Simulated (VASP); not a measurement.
# LaN in VASP: notebook, part 2 of 2

VASP 6.6.1.

### 3 Single point, PBE+D3(BJ)

This run uses another cell than the first one, of 173.84 Å³/atom, 1.002 times its volume.

INCAR

```
ALGO = Fast
DIPOL = 0.5 0.5 0.500
EDIFF = 1E-6
ENCUT = 520
GGA = PE
IDIPOL = 3
ISIF = 2
ISMEAR = 0
IVDW = 12
LASPH = T
LCHARG = F
LDIPOL = T
LREAL = F
LWAVE = F
NBANDS = 15
NELM = 80
PREC = Accurate
SIGMA = 0.1
```

KPOINTS

```
k-points
0
Gamma
  12 12 1
```

POSCAR

```
LaN
1.0
    3.5238233007      0.0000000000      0.0000000000
    0.0000000000      3.5238233007      0.0000000000
    0.0000000000      0.0000000000     28.0000000000
La N
1 1
Direct
    0.0000000000      0.0000000000      0.4999717472
    0.5000000000      0.5000000000      0.5000282528
```

Potentials or basis: VASP PAW PBE potentials, release 64 (La, N).

On the command line:

```
$ cat potpaw_PBE.64/La/POTCAR potpaw_PBE.64/N/POTCAR > POTCAR
$ mpirun -np 1 vasp_std > vasp.out
```

OUTCAR:

```text
EDIFF = 1E-6
   ENCUT = 520
   GGA = PE
   ISIF = 2
   ISMEAR = 0
   IVDW = 12
   LASPH = T
   LREAL = F
   NELM = 80
   PREC = Accurate
 IVDW          = 12

 ion  position               nearest neighbor table
   1  0.000  0.000  0.500-   2 2.49   2 2.49   2 2.49   2 2.49
   2  0.500  0.500  0.500-   1 2.49   1 2.49   1 2.49   1 2.49

  LATTYP: Found a simple tetragonal cell.
 ALAT       =     3.5238233007
 C/A-ratio  =     7.9459148801

  Lattice vectors:

 A1 = (   3.5238233007,   0.0000000000,   0.0000000000)
 A2 = (   0.0000000000,   3.5238233007,   0.0000000000)
[... 626 lines left out ...]
 Edisp (eV)   -0.22153

 E8    (eV) :    -0.1137

  FORCE on cell =-STRESS in cart. coord.  units (eV):
  Direction    XX          YY          ZZ          XY          YZ          ZX
  --------------------------------------------------------------------------------------
  -------------------------------------------------------------------------------------
  Total      -0.17368    -0.17368    -0.02141     0.00000    -0.00000     0.00000
  in kB      -0.80034    -0.80034    -0.09866     0.00000    -0.00000     0.00000
  external pressure =       -0.57 kB  Pullay stress =        0.00 kB

 VOLUME and BASIS-vectors are now :
 -----------------------------------------------------------------------------
  energy-cutoff  :      520.00
  volume of cell :      347.69
      direct lattice vectors                 reciprocal lattice vectors
     3.523823301  0.000000000  0.000000000     0.283782674  0.000000000  0.000000000
     0.000000000  3.523823301  0.000000000     0.000000000  0.283782674  0.000000000
     0.000000000  0.000000000 28.000000000     0.000000000  0.000000000  0.035714286

 POSITION                                       TOTAL-FORCE (eV/Angst)
 -----------------------------------------------------------------------------------
      0.00000      0.00000     13.99921         0.000000      0.000000      0.000929
      1.76191      1.76191     14.00079         0.000000     -0.000000     -0.000929
 -----------------------------------------------------------------------------------
    total drift:                                0.000000      0.000000     -0.000041

  FREE ENERGIE OF THE ION-ELECTRON SYSTEM (eV)
  ---------------------------------------------------
  free  energy   TOTEN  =       -14.7344933783 eV

  energy  without entropy=      -14.7287839578  energy(sigma->0) =      -14.73163867

 vacuum level on the upper side and lower side of the slab         1.197         1.191
```

Wall time 11 min (1 thread of Intel Xeon Platinum 8488C (Sapphire Rapids), shared host); peak memory 0.52 GiB.

Results:

* Free energy: -14.7345 eV
* Band gap on the k mesh: none (metal or under the smearing width)
* Dispersion energy per atom: -0.111 eV

Levels at points of the mesh, in eV from the Fermi level:
| k point | band 5 | band 6 | band 7 | band 8 | band 9 | band 10 | band 11 | band 12 |
| --- | --- | --- | --- | --- | --- | --- | --- | --- |
| (0.00, 0.00, 0.00) | -12.29 | -1.51 | -0.61 | -0.61 | -0.09 | 0.31 | 2.76 | 3.22 |
| (0.50, 0.00, 0.00) | -10.17 | -3.15 | -2.60 | -2.44 | 2.58 | 2.75 | 2.98 | 3.12 |
| (0.50, 0.50, 0.00) | -12.56 | -1.20 | 0.08 | 0.08 | 1.31 | 1.31 | 3.03 | 3.03 |

Spin-orbit coupling is left out, which matters for the levels of La.

### 4 Single point, PBE+D3(BJ)

This run uses another cell than the first one, of 179.51 Å³/atom, 1.035 times its volume.

INCAR

```
SYSTEM = LaN
PREC = Accurate
ENCUT = 520
EDIFF = 1E-6
ISMEAR = 0
SIGMA = 0.01
LREAL = .False.
LASPH = .True.
NELM = 60
ALGO = Normal
ISIF = 2
LWAVE = .False.
LCHARG = .False.
LDIPOL = .True.
IDIPOL = 3
DIPOL = 0.5 0.5 0.500
GGA = PE
IVDW = 12
NBANDS = 15
```

KPOINTS

```
Automatic mesh
0
Gamma
  10 10 1
  0 0 0
```

POSCAR

```
LaN
1.0
    3.5807750000      0.0000000000      0.0000000000
    0.0000000000      3.5807750000      0.0000000000
    0.0000000000      0.0000000000     28.0000000000
La N
1 1
Direct
    0.0000000000      0.0000000000      0.5035714286
    0.5000000000      0.5000000000      0.4964285714
```

On the command line:

```
$ cat potpaw_PBE.64/La/POTCAR potpaw_PBE.64/N/POTCAR > POTCAR
$ mpirun -np 1 vasp_std > vasp.out
```

Wall time 4.2 min (1 thread of Intel Xeon Platinum 8488C (Sapphire Rapids), shared host); peak memory 0.49 GiB.

Results (log left out):

```
Free energy                : -14.6635 eV
Largest force              : 0.450 eV/Å
Band gap on the k mesh     : 0.01 eV, indirect (least direct gap 0.32 eV)
Dispersion energy per atom : -0.107 eV
```

Forces on the atoms (eV/Å):
```
La   0.000  0.000 -0.450
N    0.000  0.000  0.450
```

Levels at points of the mesh, in eV from the valence-band top:
```tsv
k point	band 4	band 5	band 6	band 7	band 8	band 9	band 10	band 11	band 12	band 13
(0.00, 0.00, 0.00)	-15.12	-11.86	-1.22	-0.31	-0.31	0.01	0.62	1.71	2.14	2.58
(0.50, 0.00, 0.00)	-14.91	-10.10	-2.71	-2.10	-1.93	1.94	2.51	2.81	3.01	3.17
(0.50, 0.50, 0.00)	-15.77	-12.07	-0.83	0.00	0.00	1.79	1.79	3.07	3.07	3.12
```

Caveat: spin-orbit coupling is left out, which moves the levels of the heavy elements. As with any semilocal functional, this PBE gap is likely too small.

### 5 The runs side by side

```csv
cell,k mesh,smearing,gap on the mesh (eV)
"P4/mmm, 173.46 Å³/atom",12 × 12 × 1,gaussian 0.1 eV,none
"P4mm, 173.84 Å³/atom",12 × 12 × 1,gaussian 0.1 eV,none
"P4mm, 179.51 Å³/atom",10 × 10 × 1,gaussian 0.01 eV,0.01
```

Alike in all rows: task single point; level PBE+D3(BJ); potentials or basis VASP PAW PBE potentials, release 64 (La, N); no spin polarisation; cutoff (eV) 520.

On the cell as given the gap runs from zero (PBE+D3(BJ)) to 0.01 eV (PBE+D3(BJ)); the meshes differ, which moves gaps too.

Caveats: spin-orbit coupling is left out, which moves the levels of the heavy elements (some runs).

Absolute energies hang on the potentials; compare differences alone.
